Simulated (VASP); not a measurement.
```
CELL_PARAMETERS angstrom
      0.00000     2.57498     2.57498
      2.57498     0.00000     2.57498
      2.57498     2.57498     0.00000
ATOMIC_POSITIONS crystal
  Cr 0.00000 0.00000 0.00000
  B  0.25000 0.25000 0.25000
```
Starting moments (μB, in the order of the record's atoms Cr B): 3.0 0.0.

Method: PBEsol GGA, VASP's PBE PAW potentials (set 64) (plane waves; VASP 6.6.1). Numerical set-up: 520 eV cut-off, 11×11×11 Γ-centred mesh, first-order Methfessel-Paxton smearing of 0.10 eV, potentials Cr_pv B.

Energy and stress use the plane-wave basis of the starting cell. Only Cr was given a starting moment, and other spin orders were not tried in this run.

Q: The ions, cell shape and volume are relaxed. Which structure does the run end with?

A: 
```
CELL_PARAMETERS angstrom
      0.00000     2.26235     2.26235
      2.26235     0.00000     2.26235
      2.26235     2.26235     0.00000
ATOMIC_POSITIONS crystal
  Cr 0.00000 0.00000 0.00000
  B  0.25000 0.25000 0.25000
```
Space group F-43m (216), at a tolerance of 0.03 Å. The cell ends with -0.94 μB, on the sites -0.90 0.04 μB. The overall sign is arbitrary without spin-orbit coupling: turning all moments round gives the same energy.

Q: How do energy and volume change from the first to the last step?

A: The energy (σ→0) changes by -623.3 meV/atom and the volume by -32.2 %, in 4 ionic steps.

```json
[
 {"step": "1", "E(σ→0) (eV)": "-13.8409", "max force (eV/Å)": "0.000", "pressure (GPa)": "-21.03", "volume (Å³)": "34.15"},
 {"step": "2", "E(σ→0) (eV)": "-15.0660", "max force (eV/Å)": "0.000", "pressure (GPa)": "-6.28", "volume (Å³)": "24.22"},
 {"step": "3", "E(σ→0) (eV)": "-15.0862", "max force (eV/Å)": "0.000", "pressure (GPa)": "-1.69", "volume (Å³)": "23.43"},
 {"step": "4", "E(σ→0) (eV)": "-15.0875", "max force (eV/Å)": "0.000", "pressure (GPa)": "0.05", "volume (Å³)": "23.16"}
]
```

The structure was generated: CrB was put into the zinc blende type (F-43m), which need not be its known phase. This run relaxes it. Symmetry was kept, so distortions that lower it aren't found.
